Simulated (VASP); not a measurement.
# LaMg (Fm-3m) in VASP: a series of runs

The runs below take LaMg through single point, with r2SCAN.

Everything below comes from runs of VASP 6.6.1. Logs are shortened: lines on timing, memory, paths and dates and some standing lists are left out, and cuts for length are marked.

**1. The cell of the first run**

Symmetry: Fm-3m, No. 225, cubic system. The conventional cell has a = 5.618 Å, b = 5.618 Å, c = 5.618 Å, α = 90.00°, β = 90.00°, γ = 90.00°. Within 3.7 Å of La (site symmetry m-3m) lie 6 Mg at 2.81 Å. Mg (site symmetry m-3m) has 6 La at 2.81 Å within 3.7 Å.

**2. Single point, r2SCAN**

Contents of POSCAR:

```
LaMg
1.0
    0.0000000000      2.8091006634      2.8091006634
    2.8091006634      0.0000000000      2.8091006634
    2.8091006634      2.8091006634      0.0000000000
La Mg
1 1
Direct
    0.0000000000      0.0000000000      0.0000000000
    0.5000000000      0.5000000000      0.5000000000
```

Contents of INCAR.step1:

```
SYSTEM = LaMg
PREC     = Accurate       ! precision mode
ENCUT    = 520            ! plane-wave cutoff, eV
ISMEAR   = -1             ! smearing method
SIGMA    = 0.05           ! smearing width, eV
LREAL    = .False.        ! projectors in reciprocal space
LASPH    = .True.         ! aspherical terms in the spheres
NELM     = 100            ! most SCF steps
NBANDS   = 14             ! bands
GGA      = PE             ! functional
ALGO     = Normal         ! electronic algorithm
EDIFF    = 1E-4           ! SCF threshold, eV
LWAVE    = .True.         ! write WAVECAR
LCHARG   = .False.        ! write CHGCAR
```

Contents of INCAR.step2:

```
SYSTEM = LaMg
PREC     = Accurate       ! precision mode
ENCUT    = 520            ! plane-wave cutoff, eV
EDIFF    = 1E-6           ! SCF threshold, eV
ISMEAR   = -1             ! smearing method
SIGMA    = 0.05           ! smearing width, eV
LREAL    = .False.        ! projectors in reciprocal space
LASPH    = .True.         ! aspherical terms in the spheres
NELM     = 100            ! most SCF steps
ALGO     = Normal         ! electronic algorithm
ISIF     = 2              ! what is computed and relaxed
LWAVE    = .False.        ! write WAVECAR
LCHARG   = .False.        ! write CHGCAR
METAGGA  = R2SCAN         ! meta-GGA
LMIXTAU  = .True.       
NBANDS   = 14             ! bands
ISTART   = 1
```

Contents of KPOINTS:

```
Automatic mesh
0
Gamma
  6 6 6
  0 0 0
```

Potentials or basis: VASP PAW PBE potentials, release 64 (La, Mg).

Command:

```bash
$ cat potpaw_PBE.64/La/POTCAR potpaw_PBE.64/Mg/POTCAR > POTCAR
$ cp INCAR.step1 INCAR
$ mpirun -np 1 vasp_std > vasp.out
$ cp INCAR.step2 INCAR
$ mpirun -np 1 vasp_std > vasp.out
```

OUTCAR:

```text
SYSTEM = LaMg
   PREC = Accurate
   ENCUT = 520
   EDIFF = 1E-6
   ISMEAR = -1
   LREAL = .False.
   LASPH = .True.
   NELM = 100
   ISIF = 2
   METAGGA = R2SCAN
   ISTART = 1

 ion  position               nearest neighbor table
   1  0.000  0.000  0.000-   2 2.81   2 2.81   2 2.81   2 2.81   2 2.81   2 2.81
   2  0.500  0.500  0.500-   1 2.81   1 2.81   1 2.81   1 2.81   1 2.81   1 2.81

  LATTYP: Found a face centered cubic cell.
 ALAT       =     5.6182013268

  Lattice vectors:

 A1 = (   0.0000000000,   2.8091006634,   2.8091006634)
 A2 = (   2.8091006634,   0.0000000000,   2.8091006634)
 A3 = (   2.8091006634,   2.8091006634,   0.0000000000)

Analysis of symmetry for initial positions (statically):
=====================================================================
 Subroutine PRICEL returns:
 Original cell was already a primitive cell.

 Routine SETGRP: Setting up the symmetry group for a
 face centered cubic supercell.

 Subroutine GETGRP returns: Found 48 space group operations
 (whereof 48 operations were pure point group operations)
 out of a pool of 48 trial point group operations.

The static configuration has the point symmetry O_h .

Analysis of symmetry for dynamics (positions and initial velocities):
=====================================================================
 Subroutine PRICEL returns:
 Original cell was already a primitive cell.

 Routine SETGRP: Setting up the symmetry group for a
 face centered cubic supercell.

 Subroutine GETGRP returns: Found 48 space group operations
 (whereof 48 operations were pure point group operations)
 out of a pool of 48 trial point group operations.

The dynamic configuration has the point symmetry O_h .

 Subroutine INISYM returns: Found 48 space group operations
 (whereof 48 operations are pure point group operations),
 and found     1 'primitive' translations

----------------------------------------------------------------------------------------

                                     Primitive cell

  volume of cell :      44.3335

  direct lattice vectors                    reciprocal lattice vectors
     0.000000000  2.809100663  2.809100663    -0.177992909  0.177992909  0.177992909
     2.809100663  0.000000000  2.809100663     0.177992909 -0.177992909  0.177992909
     2.809100663  2.809100663  0.000000000     0.177992909  0.177992909 -0.177992909

  length of vectors
     3.972668256  3.972668256  3.972668256     0.308292763  0.308292763  0.308292763

  position of ions in fractional coordinates (direct lattice)
     0.000000000  0.000000000  0.000000000
     0.500000000  0.500000000  0.500000000

  ion indices of the primitive-cell ions
   primitive index   ion index
                 1           1
                 2           2

----------------------------------------------------------------------------------------

 KPOINTS: Automatic mesh

Automatic generation of k-mesh.
 Grid dimensions read from file:
 generate k-points for:    6    6    6

 Generating k-lattice:

  Cartesian coordinates                     Fractional coordinates (reciprocal lattice)
    -0.029665485  0.029665485  0.029665485     0.166666667  0.000000000  0.000000000
     0.029665485 -0.029665485  0.029665485     0.000000000  0.166666667  0.000000000
     0.029665485  0.029665485 -0.029665485     0.000000000  0.000000000  0.166666667

  Length of vectors
     0.051382127  0.051382127  0.051382127

  Shift w.r.t. Gamma in fractional coordinates (k-lattice)
     0.000000000  0.000000000  0.000000000

 Subroutine IBZKPT returns following result:
 ===========================================

 Found     16 irreducible k-points:

 Following reciprocal coordinates:
            Coordinates               Weight
  0.000000  0.000000  0.000000      1.000000
  0.166667  0.000000  0.000000      8.000000
  0.333333  0.000000  0.000000      8.000000
  0.500000  0.000000  0.000000      4.000000
  0.166667  0.166667  0.000000      6.000000
  0.333333  0.166667  0.000000     24.000000
[... 8 lines left out ...]
 -0.333333  0.333333  0.166667     24.000000
 -0.333333  0.500000  0.166667     12.000000
   k-points           NKPTS =     16   k-points in BZ     NKDIM =     16   number of bands    NBANDS=     14
   number of dos      NEDOS =    301   number of ions     NIONS =      2
   total plane-waves  NPLWV =  27000
   dimension x,y,z NGX =    30 NGY =   30 NGZ =   30
   dimension x,y,z NGXF=    60 NGYF=   60 NGZF=   60
   ions per type =               1   1
   NGX,Y,Z   is equivalent  to a cutoff of  12.55, 12.55, 12.55 a.u.
   NGXF,Y,Z  is equivalent  to a cutoff of  25.11, 25.11, 25.11 a.u.
 SYSTEM =  LaMg
   PREC   = accura    normal or accurate (medium, high low for compatibility)
   ISTART =      1    job   : 0-new  1-cont  2-samecut
   ICHARG =      0    charge: 1-file 2-atom 10-const
   ISPIN  =      1    spin polarized calculation?
   LNONCOLLINEAR =      F non collinear calculations
   LSORBIT =      F    spin-orbit coupling
[... 27 lines left out ...]
   LORBIT       =      0    0 simple, 1 ext, 2 COOP (PROOUT), +10 PAW based schemes
   METAGGA = R2SCAN    functional components
   LHFCALC =     F    Hartree Fock is set to
   AEXX    =    0.0000 exact exchange contribution
   IVDW    =     0    specifies the selected vdW correction
   LEPSILON=     F    determine dielectric tensor
   LRPA    =     F    only Hartree local field effects (RPA)
 non-spin polarized calculation
  energy-cutoff  :      520.00
  volume of cell :       44.33
 maximum number of plane-waves:      1243
 NGX is ok and might be reduce to    30
   NGX = 15   NGY = 15   NGZ = 15

 number of electron      12.9999999 magnetization

 Free energy of the ion-electron system (eV)
  ---------------------------------------------------
  ext. energy  EPLUGINS =         0.00000000
  ---------------------------------------------------
  free energy    TOTEN  =       -31.14401925 eV

  energy without entropy =      -31.12275943  energy(sigma->0) =      -31.13338934

 E-fermi :   8.4014     XC(G=0): -11.1083

 val. band max:        8.3998037288   @ k =   0.3333   0.3333   0.0000
 cond. band min:       8.4033237515   @ k =  -0.1667   0.1667   0.0000
 fundamental gap:      0.0035200227
 Fermi energy:         8.4014173589

 k-point     1 :       0.0000    0.0000    0.0000
  band No.  band energies     occupation
      1     -24.9957      2.00000
      2      -7.9848      2.00000
      3      -7.9848      2.00000
      4      -7.9848      2.00000
      5       3.2418      2.00000
      6       9.1084      0.00000
      7       9.1085      0.00000
      8       9.1085      0.00000
      9      10.6087      0.00000
     10      10.6087      0.00000
     11      10.6602      0.00000
     12      10.7363      0.00000
     13      10.7363      0.00000
     14      10.7363      0.00000

 k-point     2 :       0.1667    0.0000    0.0000
  band No.  band energies     occupation
      1     -24.9620      2.00000
      2      -8.3018      2.00000
      3      -8.0235      2.00000
      4      -8.0234      2.00000
      5       3.9500      2.00000
      6       8.3913      1.10123
      7       9.1796      0.00000
      8       9.1796      0.00000
      9      10.0658      0.00000
     10      10.0658      0.00000
     11      10.6028      0.00000
     12      11.2405      0.00000
     13      11.3076      0.00000
     14      11.3076      0.00000

 k-point     3 :       0.3333    0.0000    0.0000
  band No.  band energies     occupation
      1     -24.8935      2.00000
      2      -8.8734      2.00000
      3      -8.0992      2.00000
      4      -8.0992      2.00000
      5       5.1968      2.00000
      6       8.0761      1.99702
      7       8.5750      0.06023
      8       8.5750      0.06021
      9      10.4126      0.00000
     10      10.7488      0.00000
     11      10.7488      0.00000
     12      11.5265      0.00000
     13      11.5266      0.00000
     14      11.6712      0.00000
[... 188 lines left out ...]
 k-point    15 :      -0.3333    0.3333    0.1667
  band No.  band energies     occupation
      1     -24.8280      2.00000
      2      -8.8662      2.00000
      3      -8.5738      2.00000
      4      -8.3030      2.00000
      5       6.2952      2.00000
      6       7.1000      2.00000
      7       8.2118      1.95592
      8       9.1454      0.00000
      9      10.7599      0.00000
     10      11.0423      0.00000
     11      11.3551      0.00000
     12      11.5330      0.00000
     13      11.5507      0.00000
     14      11.7228      0.00000

 k-point    16 :      -0.3333    0.5000    0.1667
  band No.  band energies     occupation
      1     -24.8182      2.00000
      2      -8.8633      2.00000
      3      -8.5482      2.00000
      4      -8.4140      2.00000
      5       5.5877      2.00000
      6       7.1682      2.00000
      7       8.8152      0.00051
      8       9.3365      0.00000
      9      10.9729      0.00000
     10      11.2018      0.00000
     11      11.5091      0.00000
     12      11.5167      0.00000
     13      11.5800      0.00000
     14      11.7183      0.00000

------------------------ aborting loop because EDIFF is reached ----------------------------------------

  FORCE on cell =-STRESS in cart. coord.  units (eV):
  Direction    XX          YY          ZZ          XY          YZ          ZX
  --------------------------------------------------------------------------------------
  -------------------------------------------------------------------------------------
  Total        8.2909408      8.2909408      8.2909408     -0.0000000      0.0000000      0.0000000
  in kB      299.6280673    299.6280673    299.6280673     -0.0000000      0.0000000      0.0000000
  external PRESSURE =     299.6280673 kB  Pullay stress =       0.0000000 kB

 VOLUME and BASIS-vectors are now :
 -----------------------------------------------------------------------------
  energy-cutoff  :      520.00
  volume of cell :       44.33
      direct lattice vectors                 reciprocal lattice vectors
     0.000000000  2.809100663  2.809100663    -0.177992909  0.177992909  0.177992909
     2.809100663  0.000000000  2.809100663     0.177992909 -0.177992909  0.177992909
     2.809100663  2.809100663  0.000000000     0.177992909  0.177992909 -0.177992909

 POSITION                                       TOTAL-FORCE (eV/Angst)
 -----------------------------------------------------------------------------------
      0.00000      0.00000      0.00000         0.000000      0.000000     -0.000000
      2.80910      2.80910      2.80910        -0.000000     -0.000000      0.000000
 -----------------------------------------------------------------------------------
    total drift:                                0.000000     -0.000000      0.000000

  FREE ENERGIE OF THE ION-ELECTRON SYSTEM (eV)
  ---------------------------------------------------
  free  energy   TOTEN  =       -31.1440192471 eV

  energy  without entropy=      -31.1227594304  energy(sigma->0) =      -31.13338934
```

It took 36 s on 1 thread of Intel Xeon 6975P-C (Granite Rapids), shared host; peak memory 0.18 GiB.

Results:

- Free energy: -31.1440 eV
- Pressure: 30.0 GPa

Levels at points of the mesh, in eV from the Fermi level:
| k point | band 3 | band 4 | band 5 | band 6 | band 7 | band 8 | band 9 | band 10 |
| --- | --- | --- | --- | --- | --- | --- | --- | --- |
| (0.00, 0.00, 0.00) | -16.39 | -16.39 | -5.16 | 0.71 | 0.71 | 0.71 | 2.21 | 2.21 |
| (0.50, 0.00, 0.00) | -16.54 | -16.54 | -2.86 | -0.12 | -0.12 | 0.10 | 2.08 | 2.66 |
| (0.50, 0.50, 0.00) | -16.78 | -16.78 | -3.54 | -1.95 | 1.45 | 2.42 | 2.42 | 2.90 |

Caveat: the PAW data sets were made with another functional, which shifts forces and pressure a little; spin-orbit coupling is left out, which moves the levels of the heavy elements.

**3. Single point, r2SCAN**

This run uses another cell than the first one, of 24.91 Å³/atom, 1.124 times its volume.

Contents of POSCAR:

```
LaMg
1.0
    0.0000000000      2.9205904750      2.9205904750
    2.9205904750      0.0000000000      2.9205904750
    2.9205904750      2.9205904750      0.0000000000
La Mg
1 1
Direct
    0.0000000000      0.0000000000      0.0000000000
    0.5000000000      0.5000000000      0.5000000000
```

Contents of INCAR.step1:

```
PREC = Accurate
ENCUT = 520
ISMEAR = -1
SIGMA = 0.05
LREAL = False
LASPH = True
NELM = 80
NBANDS = 14
GGA = PE
ALGO = Normal
EDIFF = 1E-4
LWAVE = True
LCHARG = False
```

Contents of INCAR.step2:

```
PREC = Accurate
ENCUT = 520
EDIFF = 1E-6
ISMEAR = -1
SIGMA = 0.05
LREAL = False
LASPH = True
NELM = 80
ALGO = Normal
ISIF = 2
LWAVE = False
LCHARG = True
METAGGA = R2SCAN
LMIXTAU = True
LELF = True
LVHAR = True
NBANDS = 14
ISTART = 1
```

Contents of KPOINTS:

```
regular mesh
0
Gamma
  6 6 6
```

Potentials or basis: VASP PAW PBE potentials, release 64 (La, Mg).

Command:

```bash
$ cat potpaw_PBE.64/La/POTCAR potpaw_PBE.64/Mg/POTCAR > POTCAR
$ cp INCAR.step1 INCAR
$ mpirun -np 1 vasp_std > vasp.out
$ cp INCAR.step2 INCAR
$ mpirun -np 1 vasp_std > vasp.out
```

It took 30 s on 1 thread of Intel Xeon 6975P-C (Granite Rapids), shared host; peak memory 0.2 GiB.

The run converged. Its results:

- Free energy: -31.9971 eV
- Pressure: 19.9 GPa

Levels at points of the mesh, in eV from the Fermi level:
| k point | band 3 | band 4 | band 5 | band 6 | band 7 | band 8 | band 9 | band 10 |
| --- | --- | --- | --- | --- | --- | --- | --- | --- |
| (0.00, 0.00, 0.00) | -16.58 | -16.58 | -5.09 | 0.89 | 0.89 | 0.89 | 2.19 | 2.19 |
| (0.50, 0.00, 0.00) | -16.69 | -16.69 | -2.59 | -0.53 | 0.03 | 0.03 | 2.07 | 2.55 |
| (0.50, 0.50, 0.00) | -16.86 | -16.86 | -3.31 | -1.47 | 0.98 | 2.25 | 2.25 | 2.74 |

Caveat: the PAW data sets were made with another functional, which shifts forces and pressure a little; spin-orbit coupling is left out, which moves the levels of the heavy elements.

**4. Single point, r2SCAN**

This run uses another cell than the first one, of 29.10 Å³/atom, 1.313 times its volume.

Contents of POSCAR:

```
LaMg
1.0
    0.0000000000      3.0758195817      3.0758195817
    3.0758195817      0.0000000000      3.0758195817
    3.0758195817      3.0758195817      0.0000000000
La Mg
1 1
Direct
    0.0000000000      0.0000000000      0.0000000000
    0.5000000000      0.5000000000      0.5000000000
```

Contents of INCAR.step1:

```
SYSTEM = LaMg
PREC     = Accurate       ! precision mode
ENCUT    = 520            ! plane-wave cutoff, eV
ISMEAR   = -1             ! smearing method
SIGMA    = 0.05           ! smearing width, eV
LREAL    = .FALSE.        ! projectors in reciprocal space
LASPH    = .TRUE.         ! aspherical terms in the spheres
NELM     = 60             ! most SCF steps
NBANDS   = 14             ! bands
GGA      = PE             ! functional
ALGO     = Normal         ! electronic algorithm
EDIFF    = 1E-4           ! SCF threshold, eV
LWAVE    = .TRUE.         ! write WAVECAR
LCHARG   = .FALSE.        ! write CHGCAR
```

Contents of INCAR.step2:

```
SYSTEM = LaMg
PREC     = Accurate       ! precision mode
ENCUT    = 520            ! plane-wave cutoff, eV
EDIFF    = 1E-6           ! SCF threshold, eV
ISMEAR   = -1             ! smearing method
SIGMA    = 0.05           ! smearing width, eV
LREAL    = .FALSE.        ! projectors in reciprocal space
LASPH    = .TRUE.         ! aspherical terms in the spheres
NELM     = 60             ! most SCF steps
ALGO     = Normal         ! electronic algorithm
ISIF     = 2              ! what is computed and relaxed
LWAVE    = .FALSE.        ! write WAVECAR
LCHARG   = .TRUE.         ! write CHGCAR
METAGGA  = R2SCAN         ! meta-GGA
LMIXTAU  = .TRUE.       
LELF     = .TRUE.         ! ELF
LVHAR    = .TRUE.       
NBANDS   = 14             ! bands
ISTART   = 1
```

Contents of KPOINTS:

```
regular mesh
0
G
  6 6 6
  0 0 0
```

Command:

```bash
$ cat potpaw_PBE.64/La/POTCAR potpaw_PBE.64/Mg/POTCAR > POTCAR
$ cp INCAR.step1 INCAR
$ mpirun -np 1 vasp_std > vasp.out
$ cp INCAR.step2 INCAR
$ mpirun -np 1 vasp_std > vasp.out
```

Wall time 34 s (1 thread of Intel Xeon 6975P-C (Granite Rapids), shared host); peak memory 0.2 GiB.

It converged, with:

```
Free energy : -32.7525 eV
Pressure    : 9.9 GPa
```

Levels at points of the mesh, in eV from the Fermi level:
```tsv
k point	band 2	band 3	band 4	band 5	band 6	band 7	band 8	band 9	band 10	band 11
(0.00, 0.00, 0.00)	-16.93	-16.93	-16.93	-4.91	1.04	1.04	1.04	2.01	2.01	2.01
(0.50, 0.00, 0.00)	-17.40	-16.99	-16.99	-2.29	-1.14	0.16	0.16	1.94	2.28	2.28
(0.50, 0.50, 0.00)	-17.35	-17.10	-17.10	-3.04	-0.97	0.48	1.95	1.95	2.41	2.52
```

Caveat: the PAW data sets were made with another functional, which shifts forces and pressure a little; spin-orbit coupling is left out, which moves the levels of the heavy elements.

**5. Single point, r2SCAN**

This run uses another cell than the first one, of 37.04 Å³/atom, 1.671 times its volume.

Contents of POSCAR:

```
LaMg
1.0
    0.0000000000      3.3334142711      3.3334142711
    3.3334142711      0.0000000000      3.3334142711
    3.3334142711      3.3334142711      0.0000000000
La Mg
1 1
Direct
    0.0000000000      0.0000000000      0.0000000000
    0.5000000000      0.5000000000      0.5000000000
```

Contents of INCAR.step1:

```
SYSTEM = LaMg
PREC = Accurate
ENCUT = 520
ISMEAR = -1
SIGMA = 0.05
LREAL = .FALSE.
LASPH = .TRUE.
NELM = 80
NBANDS = 14
GGA = PE
ALGO = Normal
EDIFF = 1E-4
LWAVE = .TRUE.
LCHARG = .FALSE.
```

Contents of INCAR.step2:

```
SYSTEM = LaMg
PREC = Accurate
ENCUT = 520
EDIFF = 1E-6
ISMEAR = -1
SIGMA = 0.05
LREAL = .FALSE.
LASPH = .TRUE.
NELM = 80
ALGO = Normal
ISIF = 2
LWAVE = .FALSE.
LCHARG = .TRUE.
METAGGA = R2SCAN
LMIXTAU = .TRUE.
LELF = .TRUE.
LVHAR = .TRUE.
NBANDS = 14
ISTART = 1
```

KPOINTS is that of step 4.

Command:

```bash
$ cat potpaw_PBE.64/La/POTCAR potpaw_PBE.64/Mg/POTCAR > POTCAR
$ cp INCAR.step1 INCAR
$ mpirun -np 1 vasp_std > vasp.out
$ cp INCAR.step2 INCAR
$ mpirun -np 1 vasp_std > vasp.out
```

Wall time 62 s (1 thread of Intel Xeon 6975P-C (Granite Rapids), shared host); peak memory 0.23 GiB.

Results (log left out):

- Free energy: -33.1722 eV
- Pressure: -0.1 GPa

Levels at points of the mesh, in eV from the Fermi level:
| k point | band 4 | band 5 | band 6 | band 7 | band 8 | band 9 | band 10 | band 11 |
| --- | --- | --- | --- | --- | --- | --- | --- | --- |
| (0.00, 0.00, 0.00) | -17.64 | -4.59 | 1.04 | 1.04 | 1.04 | 1.43 | 1.43 | 1.43 |
| (0.50, 0.00, 0.00) | -17.67 | -1.97 | -1.74 | 0.19 | 0.19 | 1.44 | 1.61 | 1.61 |
| (0.50, 0.50, 0.00) | -17.71 | -2.77 | -0.50 | -0.04 | 1.36 | 1.36 | 1.68 | 1.73 |

Caveat: the PAW data sets were made with another functional, which shifts forces and pressure a little; spin-orbit coupling is left out, which moves the levels of the heavy elements.

**6. Overview**

| cell | gap on the mesh (eV) | pressure (GPa) |
| --- | --- | --- |
| a = 3.973 Å, angles 60.0°, 2 atoms | none | 30.0 |
| a = 4.130 Å, angles 60.0°, 2 atoms | none | 19.9 |
| a = 4.350 Å, angles 60.0°, 2 atoms | none | 9.9 |
| a = 4.714 Å, angles 60.0°, 2 atoms | none | -0.1 |

Alike in all rows: task single point; level r2SCAN; potentials or basis VASP PAW PBE potentials, release 64 (La, Mg); no spin polarisation; k mesh 6 × 6 × 6; cutoff (eV) 520; smearing fermi-dirac 0.05 eV.

Caveats: the PAW data sets were made with another functional, which shifts forces and pressure a little; spin-orbit coupling is left out, which moves the levels of the heavy elements.

Total energies depend on the potentials used, so only differences within one code and one set of settings carry meaning.
